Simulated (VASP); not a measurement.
A 63-atom supercell of Si (diamond) holds Sn on the Si site with a neighbouring Si vacancy in charge state +0. It is relaxed twice: without spin polarisation, and with spin polarisation and the total moment held at 2 μB. Computed with PBE GGA, VASP's PBE PAW potentials (set 64) (plane waves; VASP). Settings: PREC = Normal, LREAL = Auto, ISYM = 0, EDIFF = 1E-5, 400 eV cut-off, 1×1×1 Γ-centred mesh, Gaussian smearing of 0.050 eV, potentials Si Sn.

The supercell is sampled at Γ alone, which is coarse: total energies, pressure and levels can be off, energies of defects by several tenths of an eV.

### Question
Which of the two runs ends lower in energy (extrapolated to zero smearing), and by how much?

### Answer
The state with 2 μB lies lower, by 0.06 eV. The run without spin polarisation spreads two electrons evenly over a nearly degenerate pair of levels, so it isn't a true singlet, and the difference isn't a singlet–triplet splitting.

The cell is a supercell with a defect, built from Si (diamond).
